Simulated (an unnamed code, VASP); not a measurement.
# ZrSe2 (1T-ZrSe2, 1 layer): VASP beside the unnamed code

One calculation is typed for both programs; each brings its own data sets. How far apart do they land? The structure shown is the start of the unnamed-code relaxation below; VASP solves that cell, so the two are compared at the walk's first step.

Main program and level: unnamed code; plane waves, with VASP 6.6.1 beside it; PBE and PBE with D3(BJ).

**1. The structure**

The cell holds 3 atoms: 2 Se and 1 Zr. Its edges and angles: a = 3.800 Å, b = 3.800 Å, c = 20.463 Å, α = 90.0°, β = 90.0°, γ = 120.0°. Vacuum lies along c.

**2. The unnamed code: relaxation, PBE**

The unnamed code runs on its default PAW (the set named soft_2) files.

The two programs are compared at the cell with which this relaxation starts, whose forces are those of its first step.

Input file input.yaml:

```yaml
crystal:
  lattice:
    - [3.8, 0.0, 0.0]
    - [-1.9, 3.2908965344, 0.0]
    - [0.0, 0.0, 20.4633461662]
  atoms:
    - { symbol: Se, position: [0.6666666667, 0.3333333333, 0.4153768368] }
    - { symbol: Zr, position: [0.0, 0.0, 0.5] }
    - { symbol: Se, position: [0.3333333333, 0.6666666667, 0.5846231632] }
kpoints:
  mp_grid: { grid: [6, 6, 1] }
hamiltonian:
  xc: pbe
scf:
  occupations: { method: fermi_dirac, width: 0.05 }
  convergence: { dr2_threshold: 1.0e-08 }
efield:
  axis: 3
  dipole_correction: true
  ramp_position: 0.97
  ramp_width: 0.04
relax:
  f_tol: 0.01
  cell: { fix: [c, alpha, beta] }
output:
  write_potential: true
  write_density: true
  volumetric_format: npy
```

Run with:

```sh
dft run input.yaml --threads 4 --pin off --max-ram 8192MiB --backend cpu --events-out ev --progress --plain --runs-dir out
```

Numbers of over 12 decimals in the logs are rounded to 6 here.

The log of the run:

```text
Warning: relax.cell: scf.convergence.dr2_threshold = 1e-8 eV is looser than the 3e-10 eV advised for a relaxation that steers and ends on the stress (1e-10 eV for each atom of the cell: 3). What an SCF threshold leaves in a stress goes as its square root, and in the free energy as the threshold itself, and one threshold admits the most on a small cell: [figures from the program's tests cut] Set scf.convergence.dr2_threshold to 3e-10 eV or tighter. The threshold is an SCF's pass mark: one that does not reach it within its budget of iterations ends unconverged, or closes short of it on a stop that the run arms, and scf.convergence.dr2_threshold's page says what that costs each kind of run
Engine: dft, aarch64-unknown-linux-gnu
Pseudopotentials: kind: paw
Pseudopotential: Se, paw, valence charge 16, recommended cutoff 420 eV (normal), Se.paw
Pseudopotential: Zr, paw, valence charge 12, recommended cutoff 420 eV (normal), Zr.paw
Functional definition: PBE
  parameter kappa = 0.804
  parameter beta = 0.066725
  exchange = pbe_x(kappa = kappa, mu = beta*pi^2/3)
  correlation = pbe_c(beta = beta)
Crystal: 3 atoms, lattice volume = 255.902 Å³
Basis set: ecut = 420 eV, 4977 PW (Γ), exchange–correlation on 54×54×288 points (8 copies of the dense FFT grid, shifted against one another)
Bands: 27, of which v1, the nominal top of the filled ones, is band 22 counted from 1 (21 counted from 0)
Symmetry: 6 space group operations
k-points: 7 of 36 (time reversal used)
Non-local potential: Se, projectors of the file, l = 0: 2, l = 1: 2, l = 2: 3, l = 3: 1
Non-local potential: Zr, projectors of the file, l = 0: 3, l = 1: 2, l = 2: 2, l = 3: 2
PAW form: soft (Blöchl's): semilocal exchange-correlation on the pseudo side does not see the compensation charge
PAW one-centre angular grid: Se, 590 points (default); XC on 64 Gauss nodes
PAW one-centre angular grid: Zr, 590 points (default); XC on 64 Gauss nodes
Initial density: superposition of atomic densities (neutral atoms: chi_scale 0, normalization atom), corrected by the library's trained network
Initial wavefunctions: pseudopotential atomic-orbital guess
Functional: x = pbe(κ = 0.804, μ = 0.219515), c = pbe(β = 0.066725)
SCF iter   1: F=—  HF=-15125.834070 eV  |F-HF|=—  |Δ(HF+E_count)|=         —  Δρ=7.62e-4  dr2=4.87e-3  ethr=1.77e-3  p=-0.000 e·Å  D=-1.44e-6 V/Å  ΔV_dip=0.00 eV  dr2_dipole=8.57e-9  V_vac-E_F(+/−)=5.30/5.30 eV  ⟨swp⟩=7.1  Hψ=839  notcnv=0
efield: sawtooth ramp at fractional position 0.9700 (set: `efield.ramp_position`, or a place that a band, a saddle search or an elastic batch's reference lends), width 0.0400; the density the first Hamiltonian is built on has a dipole p = -0.000 e·Å; the dipole correction subtracts the counter field D = -1.44e-6 V/Å, which shifts the + side's vacuum level by +0.00 eV against the − side's; the planar-averaged density in the ramp window peaks in size at 7.5e-6 e/Å³
preconditioner: auto → LDOS  [insulator: Δε(μ)=0.147 eV  Ē_g=7.342 eV  σ=0.050 eV  W_gap=0.62  n_scr=42 (ndim 8)  ℏωp=9.3 eV  f_vac=0.668  D(μ)=0.84/eV (n_scr^D=4)  ε∞_Penn≈2.6  β→1.0]
SCF iter   2: F=—  HF=-15125.836855 eV  |F-HF|=—  |Δ(HF+E_count)|=   2.78e-3  Δρ=1.05e-3  dr2=1.72e-2  ethr=1.11e-5  p=-0.000 e·Å  D=-1.96e-5 V/Å  ΔV_dip=0.00 eV  dr2_dipole=3.58e-8  V_vac-E_F(+/−)=5.50/5.50 eV  ⟨swp⟩=3.3  Hψ=484  notcnv=0  defer=1
SCF iter   3: F=—  HF=-15125.834285 eV  |F-HF|=—  |Δ(HF+E_count)|=   2.57e-3  Δρ=1.17e-4  dr2=6.57e-5  ethr=1.11e-5  p=-0.000 e·Å  D=-6.25e-7 V/Å  ΔV_dip=0.00 eV  dr2_dipole=2.21e-9  V_vac-E_F(+/−)=5.41/5.41 eV  ⟨swp⟩=2.0  Hψ=264  notcnv=0  defer=1
SCF iter   4: F=—  HF=-15125.834269 eV  |F-HF|=—  |Δ(HF+E_count)|=   1.58e-5  Δρ=3.71e-5  dr2=5.86e-6  ethr=1.49e-7  p=0.000 e·Å  D=4.11e-6 V/Å  ΔV_dip=-0.00 eV  dr2_dipole=1.44e-9  V_vac-E_F(+/−)=5.41/5.41 eV  ⟨swp⟩=3.0  Hψ=369  notcnv=0  defer=1
SCF iter   5: F=—  HF=-15125.834330 eV  |F-HF|=—  |Δ(HF+E_count)|=   6.09e-5  Δρ=8.39e-6  dr2=2.00e-7  ethr=1.33e-8  p=-0.000 e·Å  D=-2.54e-6 V/Å  ΔV_dip=0.00 eV  dr2_dipole=5.17e-11  V_vac-E_F(+/−)=5.41/5.41 eV  ⟨swp⟩=2.0  Hψ=335  notcnv=0  defer=1
SCF iter   6: F=-15125.834330 eV  HF=-15125.834330 eV  |F-HF|=5.23e-8  |Δ(HF+E_count)|=   6.16e-9  Δρ=1.78e-6  dr2=7.01e-9  ethr=2.27e-11  p=-0.000 e·Å  D=-9.82e-7 V/Å  ΔV_dip=0.00 eV  dr2_dipole=2.29e-12  V_vac-E_F(+/−)=5.41/5.41 eV  ⟨swp⟩=7.9  Hψ=1414  notcnv=0
SCF 1 converged in 6 iterations: F = -15125.834330 eV  dr2 = 7.01e-9
  greatest PAW one-centre occupation: 1.000 electrons in one spin orbital (limit 2), on the Se atom at site 2 (counted from 0), in its partial waves of l = 2
[...]
SCF iter   7: F=-15126.043837 eV  HF=-15126.043837 eV  |F-HF|=5.20e-9  |Δ(HF+E_count)|=   5.47e-9  Δρ=6.06e-7  dr2=1.15e-9  ethr=2.27e-11  p=-0.000 e·Å  D=-8.90e-8 V/Å  ΔV_dip=0.00 eV  dr2_dipole=1.19e-10  V_vac-E_F(+/−)=5.39/5.39 eV  ⟨swp⟩=7.0  Hψ=1141  notcnv=0
SCF 4 converged in 7 iterations: F = -15126.043837 eV  dr2 = 1.15e-9
relax step   4: F+E_penalty+E_count = -15126.04383683 eV  Δ(F+E_penalty+E_count) = -3.299e-4 eV  max|allowed force component| = 2.239e-3 eV/Å  Δτ_max = 0.0050 Å  P = -0.004 GPa  Ω = 256.795 Å³  energy of the carried Pulay correction = -2.229e-5 eV  fix = [c, alpha, beta]  reactions: c -0.005 GPa  (7 SCF iters, accepted)
Initial wavefunctions: pseudopotential atomic-orbital guess (no wavefunctions were taken with the density)
iter 1 solved again at ethr=5.64e-8 eV; its pass at ethr=3.10e-3 eV (dr2=2.48e-5 eV) is discarded
SCF iter   1: F=—  HF=-15126.040842 eV  |F-HF|=—  |Δ(HF+E_count)|=         —  Δρ=1.20e-4  dr2=7.70e-7  ethr=5.64e-8  p=-0.000 e·Å  D=-8.90e-8 V/Å  ΔV_dip=0.00 eV  dr2_dipole=1.18e-10  V_vac-E_F(+/−)=5.39/5.39 eV  ⟨swp⟩=4.9  Hψ=1462  notcnv=0
efield: sawtooth ramp at fractional position 0.9700 (set: `efield.ramp_position`, or a place that a band, a saddle search or an elastic batch's reference lends), width 0.0400; the density the first Hamiltonian is built on has a dipole p = -0.000 e·Å; the dipole correction subtracts the counter field D = -8.90e-8 V/Å, which shifts the + side's vacuum level by +0.00 eV against the − side's; the planar-averaged density in the ramp window peaks in size at 2.4e-6 e/Å³
preconditioner: auto → Resta (q_TF=auto, 2.033 Å⁻¹)  ε∞=2.4  [insulator: Δε(μ)=0.518 eV  Ē_g=7.718 eV  σ=0.050 eV  W_gap=0.99  n_scr=42 (ndim 8)  ℏωp=9.3 eV  f_vac=0.681  D(μ)=0.03/eV (n_scr^D=0)  ε∞_Penn≈2.4  vacuum switching on, ρ_ref=4.3e-3 e/Å³]
SCF iter   2: F=—  HF=-15126.042795 eV  |F-HF|=—  |Δ(HF+E_count)|=   1.95e-3  Δρ=6.00e-5  dr2=1.96e-7  ethr=1.75e-9  p=0.000 e·Å  D=2.61e-6 V/Å  ΔV_dip=-0.00 eV  dr2_dipole=1.73e-10  V_vac-E_F(+/−)=5.39/5.39 eV  ⟨swp⟩=3.0  Hψ=289  notcnv=0
SCF iter   3: F=—  HF=-15126.043851 eV  |F-HF|=—  |Δ(HF+E_count)|=   1.06e-3  Δρ=3.24e-6  dr2=5.83e-8  ethr=4.45e-10  p=-0.000 e·Å  D=-7.67e-6 V/Å  ΔV_dip=0.00 eV  dr2_dipole=6.17e-9  V_vac-E_F(+/−)=5.39/5.39 eV  ⟨swp⟩=3.0  Hψ=287  notcnv=0
SCF iter   4: F=-15126.043858 eV  HF=-15126.043857 eV  |F-HF|=8.79e-7  |Δ(HF+E_count)|=   6.18e-6  Δρ=7.34e-7  dr2=6.36e-9  ethr=2.27e-11  p=0.000 e·Å  D=4.88e-6 V/Å  ΔV_dip=-0.00 eV  dr2_dipole=1.12e-9  V_vac-E_F(+/−)=5.39/5.39 eV  ⟨swp⟩=9.7  Hψ=1326  notcnv=0
SCF 5 converged in 4 iterations: F = -15126.043858 eV  dr2 = 6.36e-9
relax step   5: F+E_penalty+E_count = -15126.04385808 eV  Δ(F+E_penalty+E_count) = -2.124e-5 eV  max|allowed force component| = 2.265e-3 eV/Å  Δτ_max = 0.0000 Å  P = -0.003 GPa  Ω = 256.795 Å³  fix = [c, alpha, beta]  reactions: c -0.004 GPa  stress off target by 2.73e-3 GPa on what of the cell is left free  SCF on the basis re-selected at this cell (its energy is not comparable with the rows above)  (4 SCF iters)
basis re-selected at this cell: Δ(F+E_penalty+E_count) = -2.124e-5 eV, ΔP = +0.001 GPa vs the last step (what re-selecting the basis moved, of the pressure what is left beyond the Pulay correction that the steps carried, after the strain that the cell walked since its last selection, with what the two solves' SCF thresholds leave and, on support functions, any second-order correction that the steps lacked; it is no m [...]
WARN: The input density's exchange-correlation potential varies sharply where the density is thin. Do not read a vacuum level from v_tot or v_xc, or from such a field of the output density. On a cell that repeats whose density bears no net charge and no dipole along the vacuum's axis use v_es (v_loc + v_h of the components); under efield.dipole_correction with no amplitude use v_es + v_field, which holds any external [...]
SCF converged after 4 iterations
Free energy (F): -15126.043858 eV
Harris-Foulkes:  -15126.043857 eV  (|F-HF|=8.79e-7)
Internal energy: -15126.043364 eV  (E = F + TS)
E sigma→0 (E₀):  -15126.043611 eV
Entropy (-TS):   -0.000494 eV (-0.165 meV/atom)
Fermi energy:    -1.091330 eV
Dipole field:    D = -0.000035 V/Å  (p = -0.000050 e·Å, saw-weighted, corrected)
Work function:   Φ+ = 5.3906 eV   Φ− = 5.3899 eV
Levels:          The Fermi level and band energies are counted from a zero that moves with the ramp; work functions are not
--- Per-component energies (eV) ---
  E_band       = -1334.456641
  E_kinetic    = 569.049294
  E_local      = -32943.196750  (includes V_loc(G=0)·N_el)
  E_nonlocal   = -1114.191958
  E_hartree    = 16091.024333
  E_xc         = -370.638693
  E_vxc        = -387.865591  (∫ρ·V_xc dr)
  E_paw        = -6775.243741  (= ΣΔE_a)
  E_vpaw       = 359.691453  (= ΣTr[D̂ρ^β])
  E_aug_tail   = -0.001171  (compensation charges beyond the density's cutoff)
  E_efield     = 0.000000  (sawtooth field / dipole correction)
  E_vefield    = 0.000314  (∫n·V_field dr)
  E_ewald      = 9417.155321
  E_smearing   = -0.000494  (= −TS)
  E_closure    = 0.000000  (closes the sum)
  Σ components = -15126.043858   (vs F -15126.043858, Δ=0.00e0)
--- Forces (eV/Å), atoms counted from 1 ---
  atom   1  Se     0.00000000     0.00000000     0.00227115
  atom   2  Zr    -0.00000000     0.00000000    -0.00004972
  atom   3  Se     0.00000000    -0.00000000    -0.00220176
  max |Σ_I F_I| component: 1.97e-5 eV/Å
--- Stress (GPa, compression-positive) ---
       -0.002735       0.000000       0.000000
        0.000000      -0.002735      -0.000000
        0.000000      -0.000000      -0.004455
  P = ⅓ Tr σ = -0.0033 GPa (-0.033 kbar)
--- Band table (eV; the first three rows and the last of 7) ---
  k-point 0: bands = [... 18 lower, -3.8279, -2.4200, -1.3386, -1.3386, -0.2189, -0.2189, 0.3865, 3.1543, ... 1 higher]
  k-point 1: bands = [... 18 lower, -3.7145, -2.9056, -2.0116, -1.9912, -0.2484, 0.5111, 0.8590, 2.2635, ... 1 higher]
  k-point 2: bands = [... 18 lower, -3.9670, -3.6650, -2.4406, -2.3966, -0.6511, 1.0733, 1.3521, 2.8909, ... 1 higher]
  k-point 6: bands = [... 18 lower, -4.7144, -3.4055, -3.4054, -3.2653, 0.4934, 1.0916, 1.0916, 3.0395, ... 1 higher]
--- Relaxed structure (4 steps of the walk, 4 accepted, 1 SCFs on fresh bases) ---
  F+E_penalty+E_count = -15126.04385808 eV   max|allowed force component| = 2.265e-3 eV/Å   (the final SCF, on the basis selected at the relaxed cell)
  cell:  # Å, volume = 256.7948 Å³
    - [3.806619, 0.0, 0]
    - [-1.903310, 3.296629, 0]
    - [0, 0, 20.4633461662]
  atoms:
    - { symbol: Se, position: [0.666667, 0.333333, 0.422907] }
    - { symbol: Zr, position: [0, 0, 0.500000] }
    - { symbol: Se, position: [0.333333, 0.666667, 0.577092] }
```

It took 6.6 s on 4 threads of Arm Neoverse V1, shared host; peak memory 0.55 GiB.

Reading the cycles: dr2 is the Hartree energy of the density residual (eV), the measure of convergence; HF is the Harris–Foulkes estimate of the energy, which meets the free energy F at convergence.

**3. VASP: single point, PBE, start cell**

The same cell, functional, mesh and smearing now go to VASP, with its own data sets.

Lines of VASP's logs that name or quote its potential files are left out.

Input file INCAR:

```
SYSTEM = ZrSe2
PREC = Accurate
ENCUT = 400
EDIFF = 1E-06
NELM = 120
ISMEAR = -1
SIGMA = 0.05
LREAL = .FALSE.
ALGO = Normal
GGA = PE
NBANDS = 18
LASPH = .TRUE.
LORBIT = 11
LWAVE = .FALSE.
LCHARG = .FALSE.
ISIF = 2
LDIPOL = .TRUE.
IDIPOL = 3
DIPOL = 0.5 0.5 0.5
LVHAR = .TRUE.
GGA_COMPAT = .FALSE.
EFERMI = MIDGAP
NELMDL = -8
KPAR = 2
```

Input file POSCAR:

```
ZrSe2
1.0
    3.8000000000      0.0000000000      0.0000000000
   -1.9000000000      3.2908970000      0.0000000000
    0.0000000000      0.0000000000     20.4633460000
Se Zr
2 1
Direct
    0.6666667173      0.3333334346      0.4153768401
    0.3333332827      0.6666665654      0.5846231599
    0.0000000000      0.0000000000      0.5000000000
```

Input file KPOINTS:

```
Automatic mesh
0
Gamma
6 6 1
0 0 0
```

The projector-augmented-wave data sets are Se and Zr_sv (PBE family, release 64).

Run with:

```sh
mpirun -np 2 vasp_std
```

The log of the run:

```text
[banner, memory and clock lines left out]
running    2 mpi-ranks, on    1 nodes
 distrk:  each k-point on    1 cores,    2 groups
 distr:  one band on    1 cores,    1 groups

 POSCAR found type information on POSCAR SeZr
 POSCAR found :  2 types and       3 ions
 LDA part: xc-table for (Slater+PW92), standard interpolation
 POSCAR, INCAR and KPOINTS ok, starting setup
 FFT: planning ... GRIDC
 FFT: planning ... GRID_SOFT
 FFT: planning ... GRID
 WAVECAR not read
 entering main loop
       N       E                     dE             d eps       ncg     rms          rms(c)
DAV:   1     0.150730841779E+03    0.15073E+03   -0.90701E+03   316   0.823E+02
DAV:   2    -0.502647828874E+01   -0.15576E+03   -0.15371E+03   358   0.218E+02
DAV:   3    -0.209690448560E+02   -0.15943E+02   -0.15909E+02   438   0.609E+01
DAV:   4    -0.212777859859E+02   -0.30874E+00   -0.30783E+00   376   0.858E+00
DAV:   5    -0.212975992975E+02   -0.19813E-01   -0.19801E-01   392   0.141E+00
DAV:   6    -0.212978069019E+02   -0.20760E-03   -0.20756E-03   384   0.177E-01
DAV:   7    -0.212978116999E+02   -0.47979E-05   -0.47979E-05   384   0.205E-02
DAV:   8    -0.212978117791E+02   -0.79246E-07   -0.79374E-07   328   0.344E-03    0.108E+01
DAV:   9    -0.194705681737E+02    0.18272E+01   -0.73835E+00   294   0.136E+01    0.441E+00
DAV:  10    -0.193917805129E+02    0.78788E-01   -0.77401E-01   306   0.436E+00    0.220E+00
DAV:  11    -0.193749662062E+02    0.16814E-01   -0.19793E-01   304   0.249E+00    0.643E-01
DAV:  12    -0.193719441471E+02    0.30221E-02   -0.45659E-02   312   0.124E+00    0.292E-01
DAV:  13    -0.193703386269E+02    0.16055E-02   -0.10736E-02   400   0.541E-01    0.113E-01
DAV:  14    -0.193698192288E+02    0.51940E-03   -0.17047E-03   344   0.206E-01    0.411E-02
[...]
DAV:  18    -0.193700622508E+02   -0.76211E-04   -0.71175E-06   366   0.113E-02    0.495E-03
DAV:  19    -0.193701287441E+02   -0.66493E-04   -0.46126E-06   306   0.788E-03    0.382E-03
DAV:  20    -0.193701427808E+02   -0.14037E-04   -0.13910E-06   276   0.481E-03    0.145E-03
DAV:  21    -0.193701522985E+02   -0.95177E-05   -0.12062E-06   268   0.400E-03    0.670E-04
DAV:  22    -0.193701632943E+02   -0.10996E-04   -0.62891E-07   250   0.225E-03    0.484E-04
DAV:  23    -0.193701699008E+02   -0.66065E-05   -0.32070E-07   254   0.159E-03    0.478E-04
DAV:  24    -0.193701719591E+02   -0.20583E-05   -0.76833E-08   224   0.116E-03    0.227E-04
DAV:  25    -0.193701725013E+02   -0.54222E-06   -0.15475E-08   196   0.421E-04
   1 F= -.19370173E+02 E0= -.19366569E+02  d E =-.720737E-02
```

Hardware: 2 MPI ranks of Intel Xeon Platinum 8488C (Sapphire Rapids), shared host.

Parts of OUTCAR (step 3):

```text
ion  position               nearest neighbor table
   1  0.667  0.333  0.415-   3 2.79   3 2.80   3 2.80
   2  0.333  0.667  0.585-   3 2.79   3 2.80   3 2.80
   3  0.000  0.000  0.500-   2 2.79   1 2.79   1 2.80   2 2.80   1 2.80   2 2.80

  LATTYP: Found a hexagonal cell.
 ALAT       =     3.8000000000
 C/A-ratio  =     5.3850910526

 Subroutine GETGRP returns: Found 12 space group operations
 (whereof 12 operations were pure point group operations)

The static configuration has the point symmetry D_3d.

 Found      7 irreducible k-points:

   k-points           NKPTS =      7   k-points in BZ     NKDIM =      7   number of bands    NBANDS=     18

   dimension x,y,z NGX =    28 NGY =   28 NGZ =  140
   dimension x,y,z NGXF=    56 NGYF=   56 NGZF=  280

   ENCUT  =  400.0 eV  29.40 Ry    5.42 a.u.   6.20  6.20 33.37*2*pi/ulx,y,z

   NELECT =      24.0000    total number of electrons

 k-points in reciprocal lattice and weights: Automatic mesh
   0.00000000  0.00000000  0.00000000       0.028
   0.16666667  0.00000000  0.00000000       0.167
   0.33333333  0.00000000  0.00000000       0.167
   0.50000000  0.00000000  0.00000000       0.083
   0.16666667  0.16666667  0.00000000       0.167
   0.33333333  0.16666667  0.00000000       0.333
   0.33333333  0.33333333  0.00000000       0.056

 dipolmoment           0.000000      0.000000     -0.000000 electrons x Angstroem

 average (electrostatic) potential at core
       1 -60.1539       2 -60.1539       3 -87.3343

 E-fermi :  -2.4351

 k-point     1 :       0.0000    0.0000    0.0000
  band No.  band energies     occupation
    ...
      8      -4.5655      2.00000
      9      -4.5655      2.00000
     10      -3.8884      2.00000
     11      -2.4888      1.49066
     12      -2.4888      1.49066
     13      -1.4572      0.00000
     14      -1.4572      0.00000
     15      -1.3200      0.00000
     16       1.2513      0.00000
     17       1.2513      0.00000
    ...

 k-point     2 :       0.1667    0.0000    0.0000
  band No.  band energies     occupation
    ...
      8      -5.2510      2.00000
      9      -4.4934      2.00000
     10      -4.0438      2.00000
     11      -3.4979      2.00000
     12      -3.0834      2.00000
     13      -1.6454      0.00000
     14      -0.8324      0.00000
     15      -0.7727      0.00000
     16       0.6097      0.00000
     17       1.2121      0.00000
    ...

 k-point     3 :       0.3333    0.0000    0.0000
  band No.  band energies     occupation
    ...
      8      -5.6657      2.00000
      9      -5.1969      2.00000
     10      -4.5601      2.00000
     11      -3.9403      2.00000
     12      -3.4407      2.00000
     13      -2.1444      0.00595
     14      -0.2817      0.00000
     15      -0.1510      0.00000
     16       1.2617      0.00000
     17       1.4051      0.00000
    ...

  Total       -2.0076774     -2.0076780     -4.6004881      0.0000000      0.0000000      0.0000000
  in kB      -12.5698467    -12.5698503    -28.8031480      0.0000000      0.0000000      0.0000000
  external PRESSURE =     -17.9809484 kB  Pullay stress =       0.0000000 kB

  energy-cutoff  :      400.00
  volume of cell :      255.90
      direct lattice vectors                 reciprocal lattice vectors
     3.800000000  0.000000000  0.000000000     0.263157895  0.151934260  0.000000000
    -1.900000000  3.290897000  0.000000000     0.000000000  0.303868520  0.000000000
     0.000000000  0.000000000 20.463346000     0.000000000  0.000000000  0.048867864

 POSITION                                       TOTAL-FORCE (eV/Angst)
 -----------------------------------------------------------------------------------
      1.90000      1.09697      8.50000        -0.000000      0.000000      1.316733
      0.00000      2.19393     11.96335         0.000000     -0.000000     -1.316733
      0.00000      0.00000     10.23167        -0.000000      0.000000     -0.000000
 -----------------------------------------------------------------------------------
    total drift:                               -0.000000     -0.000000     -0.000000

  FREE ENERGIE OF THE ION-ELECTRON SYSTEM (eV)
  ---------------------------------------------------
  free  energy   TOTEN  =       -19.3701725013 eV

  energy  without entropy=      -19.3629651298  energy(sigma->0) =      -19.36656882

 vacuum level on the upper side and lower side of the slab         2.976         2.976

 total charge
# of ion       s       p       d       tot
------------------------------------------
    1        1.466   2.338   0.022   3.826
    2        1.466   2.338   0.022   3.826
    3        2.158   5.992   1.371   9.521
--------------------------------------------------
tot          5.090  10.667   1.415  17.173

[... 3 further parts left out ...]
```

(Part 1 of 2 ends here.)

[Lines on the potential files, build, host, timing and source positions are cut from VASP's logs without a mark.]

[Logs are printed without paths, hosts, clocks, repeated set-up lines and the standing remarks that a program may print on its own settings, such as how far it seeks lower states.]

[Hosts, paths, dates, database ids (printed as entryN), source tags and the programs' standing remarks are cut or masked in the printed files.]

[VASP runs that did not converge can be left out without a line of their own.]
